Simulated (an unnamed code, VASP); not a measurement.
# Cross-check of TiO2 (amorphous TiO2) between VASP and the unnamed code, part 2 of 2

Wanted: the spread between two codes on one cell, functional and k mesh. Of the first pair: The structure shown is the start of the unnamed-code relaxation below; VASP solves that cell, so the two are compared at the walk's first step.

VASP 6.6.1 and the unnamed code.

So far. Step 3 (VASP: single point, PBE, start cell, pair 1): The run ends at a pressure of -8.15 GPa, with forces up to 0.75 eV/Å.

## 5. The unnamed code: relaxation, PBE

This run makes the geometry at which the two programs are then compared.

The structure compared here is the end of the unnamed-code relaxation.

This is the run of step 2 again, met here at its other cell.

## 6. VASP: single point, PBE, relaxed atoms in a fixed cell, pair 2

The same cell, functional and mesh now go to VASP, with its own data sets.

Contents of INCAR:

```
SYSTEM = TiO2
PREC = Accurate
ENCUT = 600
EDIFF = 1E-06
NELM = 120
ISMEAR = 0
SIGMA = 0.01
LREAL = Auto
ALGO = Normal
GGA = PE
NBANDS = 400
LASPH = .TRUE.
LORBIT = 11
LWAVE = .FALSE.
LCHARG = .FALSE.
ISIF = 2
GGA_COMPAT = .FALSE.
EFERMI = MIDGAP
NCORE = 2
```

Contents of POSCAR:

```
TiO2
1.0
   10.5005200000     -0.0867300000     -0.3365000000
   -0.0867300000     11.2552900000      0.2665100000
   -0.3365000000      0.2665100000     10.2612600000
Ti O
28 56
Direct
    0.1853100000      0.1368700000      0.1856900000
    0.9553500000      0.2002500000      0.4249800000
    0.8829200000      0.9693100000      0.6672000000
    0.5388800000      0.5455900000      0.0447500000
    0.6824600000      0.3055200000      0.4791900000
    0.8427700000      0.7840200000      0.9637800000
    0.3699500000      0.3737700000      0.2480500000
    0.9249900000      0.3454800000      0.7441700000
    0.1948400000      0.1521800000      0.7398500000
    0.4205000000      0.2850600000      0.9446400000
    0.1355000000      0.7627500000      0.5341200000
    0.4123000000      0.8691600000      0.7279400000
    0.0094500000      0.5200600000      0.1064200000
    0.2427100000      0.6678000000      0.9312600000
    0.6082900000      0.1335600000      0.7421000000
    0.1274900000      0.4765200000      0.4401400000
    0.9730200000      0.7399700000      0.2499500000
    0.0714100000      0.9520900000      0.9663200000
    0.9109100000      0.6455600000      0.6605100000
    0.9020800000      0.2173700000      0.0549200000
    0.4018600000      0.1335200000      0.4654900000
    0.6690800000      0.9833300000      0.1134100000
    0.3566600000      0.8975100000      0.0652000000
    0.6346300000      0.6382600000      0.7232600000
    0.3918500000      0.6792800000      0.3384000000
    0.3465500000      0.5104400000      0.6936800000
    0.6832100000      0.6124000000      0.3489800000
    0.6254700000      0.8909300000      0.4386200000
    0.0744400000      0.2673800000      0.7309100000
    0.6795900000      0.4546800000      0.4000200000
    0.2716400000      0.8538200000      0.6140700000
    0.6890600000      0.9377300000      0.2852400000
    0.2906200000      0.1482500000      0.5914000000
    0.7668900000      0.0677100000      0.7371400000
    0.8624300000      0.2780100000      0.8915700000
    0.2616100000      0.6368300000      0.7590600000
    0.3612800000      0.7938200000      0.2056500000
    0.4961300000      0.9967600000      0.0843900000
    0.2850500000      0.0965700000      0.3315500000
    0.7627700000      0.1198000000      0.0897400000
    0.2177500000      0.4079900000      0.3105900000
    0.1262600000      0.0137600000      0.8080700000
    0.0337700000      0.1647300000      0.2809800000
    0.3031500000      0.1785400000      0.8774700000
    0.9489600000      0.5035900000      0.7573400000
    0.2695200000      0.6625300000      0.4508500000
    0.9958400000      0.8006800000      0.6396200000
    0.3820200000      0.8379000000      0.8988900000
    0.2248100000      0.9992000000      0.0919500000
    0.3911200000      0.6246100000      0.0189600000
    0.0330700000      0.1149800000      0.0342500000
    0.1649000000      0.8068800000      0.9769000000
    0.7603900000      0.9038800000      0.5572100000
    0.4855800000      0.3885100000      0.0889600000
    0.8293700000      0.7013100000      0.3333300000
    0.9472700000      0.3672800000      0.1200200000
    0.4994000000      0.9908600000      0.4641800000
    0.0721500000      0.8187000000      0.3727500000
    0.9645000000      0.0789800000      0.5603700000
    0.5653000000      0.2056200000      0.5791000000
    0.9211900000      0.9082400000      0.8619800000
    0.4917000000      0.0153000000      0.7415200000
    0.2443800000      0.4368000000      0.5742200000
    0.5611800000      0.2267800000      0.8765600000
    0.5615000000      0.7297100000      0.4036300000
    0.0459100000      0.6079700000      0.5392500000
    0.6136400000      0.5688200000      0.8916400000
    0.4259700000      0.5361800000      0.2821300000
    0.9597900000      0.8547500000      0.1067500000
    0.7920000000      0.3238100000      0.6193300000
    0.2866800000      0.2591700000      0.1247900000
    0.5063000000      0.5434200000      0.6438100000
    0.5471800000      0.7754500000      0.6937700000
    0.3738600000      0.4089300000      0.8365900000
    0.7030000000      0.8568100000      0.0126500000
    0.0564100000      0.5878300000      0.2667500000
    0.1373500000      0.5502600000      0.9980000000
    0.7829400000      0.2175300000      0.3844500000
    0.8970500000      0.6403500000      0.0668300000
    0.6435100000      0.6079000000      0.1754300000
    0.7519700000      0.6214000000      0.5842700000
    0.4574300000      0.2763900000      0.3663400000
    0.8113100000      0.7038800000      0.8054500000
    0.0138300000      0.3532500000      0.4594200000
```

Contents of KPOINTS:

```
Automatic mesh
0
Gamma
1 1 1
0 0 0
```

Potentials, in the order of the species: Ti_sv and O (PBE family, release 64).

On the command line:

```bash
> mpirun -np 8 vasp_gam
```

Output:

```text
[... set-up lines as in an earlier step ...]
 entering main loop
       N       E                     dE             d eps       ncg     rms          rms(c)
DAV:   1     0.138319014392E+05    0.13832E+05   -0.40062E+05   800   0.225E+03
DAV:   2     0.257300136126E+04   -0.11259E+05   -0.10839E+05   800   0.680E+02
DAV:   3    -0.547963932542E+03   -0.31210E+04   -0.29761E+04   984   0.297E+02
DAV:   4    -0.947803329313E+03   -0.39984E+03   -0.39838E+03  1112   0.112E+02
[...]
DAV:  18    -0.744862377914E+03   -0.10553E-04   -0.58619E-05  1192   0.184E-02    0.112E-02
DAV:  19    -0.744862387478E+03   -0.95637E-05   -0.17105E-05  1080   0.108E-02    0.934E-03
DAV:  20    -0.744862388169E+03   -0.69155E-06   -0.55772E-06   816   0.686E-03
   1 F= -.74486239E+03 E0= -.74486239E+03  d E =0.000000E+00
```

OUTCAR, selected parts (step 6):

```text
  FREE ENERGIE OF THE ION-ELECTRON SYSTEM (eV)
  ---------------------------------------------------
  free  energy   TOTEN  =      -744.8623881693 eV

  energy  without entropy=     -744.8623881693  energy(sigma->0) =     -744.86238817
```

The run ends at a pressure of -1.96 GPa, with forces up to 0.13 eV/Å.

## 7. Comparison

What differs besides the data sets and the points named for the pairs above, as far as they apply: the cutoff is 420 eV in the unnamed code and 600 eV in VASP (PREC = Accurate, projectors in real space). Total energies have different zeros and are not compared.

Compared:

```tsv
quantity	unnamed code	VASP	difference
pressure (GPa)	-2.30	-1.96	-0.33
gap on the k mesh (eV)	2.865	2.841	+0.024
```

Forces on 7 of the 84 atoms, those with the largest forces and the largest differences (eV/Å; atoms numbered as in POSCAR):

```tsv
atom	unnamed code x, y, z	VASP x, y, z
Ti1	0.001, -0.019, 0.012	-0.073, -0.043, -0.021
Ti3	0.008, 0.003, 0.006	0.079, -0.060, 0.062
Ti5	-0.018, -0.001, -0.014	-0.109, -0.004, -0.024
Ti7	0.011, -0.002, 0.001	0.042, 0.026, -0.075
Ti10	0.001, -0.006, 0.010	-0.003, -0.015, 0.124
Ti16	-0.001, -0.007, 0.003	-0.028, 0.085, -0.034
O81	-0.014, 0.001, -0.007	-0.070, -0.018, -0.083
```

The forces differ by 31 meV/Å r.m.s., where the r.m.s. force is 0.009 eV/Å in the unnamed code and 0.032 eV/Å in VASP: the atoms lie near their places of rest in the unnamed code, so a percentage would say little (all taken over all components). A gap on the mesh is an upper bound, since the band edges may lie between its points.

## 8. Outcome

```
r.m.s. force difference (single point, PBE, start cell, pair 1)                    : 13 % of the r.m.s. force
r.m.s. force difference (single point, PBE, relaxed atoms in a fixed cell, pair 2) : 31 meV/Å
```

What this shows: The r.m.s. force difference is 13 % of the r.m.s. force (single point, PBE, start cell, pair 1), beyond the 3 % picked in this series as the mark of a large difference. What causes the difference of the single point, PBE, start cell, pair 1 pair stays open here. What causes the difference of the single point, PBE, relaxed atoms in a fixed cell, pair 2 pair stays open here. Such differences can come from data sets, numerical settings and the points named under the comparisons, not from the functional's error against experiment.

[Lines on the potential files, build, host, timing and source positions are cut from VASP's logs without a mark.]

[Logs are printed without paths, hosts, clocks, repeated set-up lines and the standing remarks that a program may print on its own settings, such as how far it seeks lower states.]

[Hosts, paths, dates, database ids (printed as entryN), source tags and the programs' standing remarks are cut or masked in the printed files.]

[VASP runs that did not converge can be left out without a line of their own.]
